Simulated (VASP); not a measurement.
These are PBEsol GGA, VASP's PBE PAW potentials (set 64) (plane waves; VASP) values and carry that method's errors.

VASP ran on this input.

File KPOINTS:
```
Automatic mesh
0
Gamma
 8 8 8
0 0 0
```

INCAR:
```
SYSTEM=LiZn
GGA=PS
ISMEAR=0
LASPH=.TRUE.
NSW=50
LMAXMIX=4
IBRION=2
LWAVE=.FALSE.
ISIF=3   ! ions, shape and volume
LCHARG=.FALSE.
LREAL=.FALSE.   ! projection in real space or not
PREC=Accurate
NELM=100
EDIFFG=-0.01
SIGMA=0.05   ! width (eV)
EDIFF=1E-6
ALGO=Normal
ENCUT=400   ! plane-wave cut-off (eV)
```

POSCAR:
```
LiZn
1
    0.0000000000     3.0318250000     3.0318250000
    3.0318250000     0.0000000000     3.0318250000
    3.0318250000     3.0318250000     0.0000000000
Li Zn
2 2
Direct
  0.2500000000   0.2500000000   0.2500000000
  0.0000000000   0.0000000000   0.0000000000
  0.7500000000   0.7500000000   0.7500000000
  0.5000000000   0.5000000000   0.5000000000
```

POTCAR, in this order: Li_sv Zn (PBE.64 set). Program: vasp_std.

What VASP printed:

**OSZICAR**
```
       N       E                     dE             d eps       ncg     rms          rms(c)
DAV:   1     0.129535886222E+03    0.12954E+03   -0.12266E+04  1102   0.176E+03
DAV:   2     0.182095382154E+00   -0.12935E+03   -0.12635E+03  1108   0.326E+02
DAV:   3    -0.828845866385E+01   -0.84706E+01   -0.83972E+01  1877   0.768E+01
DAV:   4    -0.868364898981E+01   -0.39519E+00   -0.39166E+00  1342   0.123E+01
DAV:   5    -0.869042603321E+01   -0.67770E-02   -0.67759E-02  1526   0.184E+00    0.476E+00
DAV:   6    -0.800845981641E+01    0.68197E+00   -0.46080E+00  1232   0.399E+01    0.299E+00
DAV:   7    -0.795876755726E+01    0.49692E-01   -0.35865E-01  1249   0.957E+00    0.110E+00
DAV:   8    -0.794408817646E+01    0.14679E-01   -0.19911E-02  1236   0.146E+00    0.221E-01
DAV:   9    -0.794293336400E+01    0.11548E-02   -0.28946E-03  1540   0.802E-01    0.553E-02
DAV:  10    -0.794289711267E+01    0.36251E-04   -0.30071E-04  1206   0.144E-01    0.116E-02
DAV:  11    -0.794289412847E+01    0.29842E-05   -0.34163E-05  1587   0.844E-02    0.663E-03
DAV:  12    -0.794289374529E+01    0.38318E-06   -0.18960E-06   979   0.117E-02
   1 F= -.79428937E+01 E0= -.79427427E+01  d E =-.794289E+01
       N       E                     dE             d eps       ncg     rms          rms(c)
DAV:   1    -0.851962378063E+01   -0.57673E+00   -0.62193E+00  1201   0.401E+01    0.547E+00
DAV:   2    -0.803540886993E+01    0.48421E+00   -0.29134E+00  1195   0.340E+01    0.172E+00
DAV:   3    -0.798392243909E+01    0.51486E-01   -0.14305E-01  1220   0.644E+00    0.962E-01
DAV:   4    -0.796450696303E+01    0.19415E-01   -0.10200E-02  1499   0.112E+00    0.124E-01
DAV:   5    -0.796433834227E+01    0.16862E-03   -0.12148E-03  1422   0.438E-01    0.425E-02
DAV:   6    -0.796433042404E+01    0.79182E-05   -0.22210E-04  1540   0.171E-01    0.123E-02
DAV:   7    -0.796432884076E+01    0.15833E-05   -0.54173E-05  1176   0.941E-02    0.630E-03
DAV:   8    -0.796432891254E+01   -0.71778E-07   -0.14020E-06   896   0.105E-02
   2 F= -.79643289E+01 E0= -.79641780E+01  d E =-.214352E-01
       N       E                     dE             d eps       ncg     rms          rms(c)
DAV:   1    -0.799762824992E+01   -0.33299E-01   -0.37750E-01  1201   0.102E+01    0.131E+00
DAV:   2    -0.796902665608E+01    0.28602E-01   -0.14847E-01  1198   0.749E+00    0.417E-01
DAV:   3    -0.796628067700E+01    0.27460E-02   -0.47830E-03  1244   0.116E+00    0.234E-01
DAV:   4    -0.796510547517E+01    0.11752E-02   -0.49611E-04  1624   0.275E-01    0.153E-02
DAV:   5    -0.796510660487E+01   -0.11297E-05   -0.49638E-05  1264   0.564E-02    0.932E-03
DAV:   6    -0.796510499419E+01    0.16107E-05   -0.73204E-06  1507   0.307E-02    0.338E-03
DAV:   7    -0.796510471327E+01    0.28092E-06   -0.15002E-06   844   0.159E-02
   3 F= -.79651047E+01 E0= -.79649537E+01  d E =-.222110E-01
```

File OUTCAR:
```
------------------------ aborting loop because EDIFF is reached ----------------------------------------
  FORCE on cell =-STRESS in cart. coord.  units (eV):
  Direction    XX          YY          ZZ          XY          YZ          ZX
  --------------------------------------------------------------------------------------
  Total        0.0198814      0.0198814      0.0198814     -0.0000000      0.0000000     -0.0000000
  in kB        0.5984878      0.5984878      0.5984878     -0.0000000      0.0000000     -0.0000000
  external PRESSURE =       0.5984878 kB  Pullay stress =       0.0000000 kB
  volume of cell :       53.22
      direct lattice vectors                 reciprocal lattice vectors
    -0.000000000  2.985547257  2.985547257    -0.167473484  0.167473484  0.167473484
     2.985547257  0.000000000  2.985547257     0.167473484 -0.167473484  0.167473484
     2.985547257  2.985547257  0.000000000     0.167473484  0.167473484 -0.167473484
 POSITION                                       TOTAL-FORCE (eV/Angst)
 -----------------------------------------------------------------------------------
      1.49277      1.49277      1.49277        -0.000000      0.000000     -0.000000
      0.00000      0.00000      0.00000         0.000000      0.000000     -0.000000
      4.47832      4.47832      4.47832         0.000000      0.000000      0.000000
      2.98555      2.98555      2.98555        -0.000000     -0.000000     -0.000000
 -----------------------------------------------------------------------------------
    total drift:                                0.000000      0.000000      0.000000
  FREE ENERGIE OF THE ION-ELECTRON SYSTEM (eV)
  ---------------------------------------------------
  free  energy   TOTEN  =        -7.9651047133 eV

  energy  without entropy=       -7.9648027386  energy(sigma->0) =       -7.96495373

 reached required accuracy - stopping structural energy minimisation
```
(Selected blocks of OUTCAR.)

### CONTCAR
```
LiZn
   1.00000000000000
    -0.0000000000000000    2.9855472568158730    2.9855472568158730
     2.9855472568158730    0.0000000000000000    2.9855472568158730
     2.9855472568158730    2.9855472568158730    0.0000000000000000
  Li              Zn
     2     2
Direct
     0.2500000000000000    0.2500000000000000    0.2500000000000000
     0.0000000000000000    0.0000000000000000    0.0000000000000000
     0.7500000000000000    0.7500000000000000    0.7500000000000000
     0.5000000000000000    0.5000000000000000    0.5000000000000000
```

OUTCAR:
```
 val. band max:        2.3143800436   @ k =   0.5000   0.2500   0.0000

 cond. band min:       2.5641620141   @ k =  -0.3750   0.2500   0.1250


 Fermi energy:         2.3761079334

 k-point     1 :       0.0000    0.0000    0.0000
  band No.  band energies     occupation
      1     -42.7404      2.00000
      2     -42.6613      2.00000
      3      -5.5590      2.00000
      4      -4.9698      2.00000
      5      -4.9698      2.00000
      6      -4.9698      2.00000
      7      -4.9501      2.00000
      8      -4.9501      2.00000
      9      -4.4936      2.00000
     10      -4.4936      2.00000
     11      -4.4936      2.00000
     12      -4.2500      2.00000
     13      -4.2500      2.00000
     14       6.1530      0.00000
     15       6.1530      0.00000
     16       6.1530      0.00000
     17       6.2634      0.00000
     18       6.2634      0.00000
     19       6.2634      0.00000

 k-point     2 :       0.1250    0.0000    0.0000
  band No.  band energies     occupation
      1     -42.7381      2.00000
      2     -42.6636      2.00000
      3      -5.4238      2.00000
      4      -5.0118      2.00000
      5      -5.0118      2.00000
      6      -4.9614      2.00000
      7      -4.8944      2.00000
      8      -4.8944      2.00000
      9      -4.4968      2.00000
     10      -4.4968      2.00000
     11      -4.4772      2.00000
     12      -4.2492      2.00000
     13      -4.2492      2.00000
     14       3.7787      0.00000
     15       5.2612      0.00000
     16       5.2612      0.00000
     17       7.2586      0.00000
     18       7.4166      0.00000
     19       7.4166      0.00000

 k-point     3 :       0.2500    0.0000    0.0000
  band No.  band energies     occupation
      1     -42.7319      2.00000
      2     -42.6695      2.00000
      3      -5.1225      2.00000
      4      -5.0281      2.00000
      5      -5.0281      2.00000
      6      -4.9393      2.00000
      7      -4.8583      2.00000
...
```

At this cut-off the stress carries a Pulay error, which pulls relaxed volumes low. Energy and stress use the plane-wave basis of the starting cell.

The structure comes from a computed database's LiZn entry (Fd-3m); how it stands against other phases isn't given here. This run relaxes it. LiZn comes out a metal: the number of filled bands changes from k-point to k-point, so the "val. band max" and "cond. band min" lines are only the mesh levels nearest the Fermi energy, and their spacing isn't a band gap. Symmetry was kept, so distortions that lower it aren't found. The run is one of a series of settings (EDIFFG = -0.01, IBRION = 2, ISIF = 3, NSW = 50 against the base run), some of them coarse on purpose.
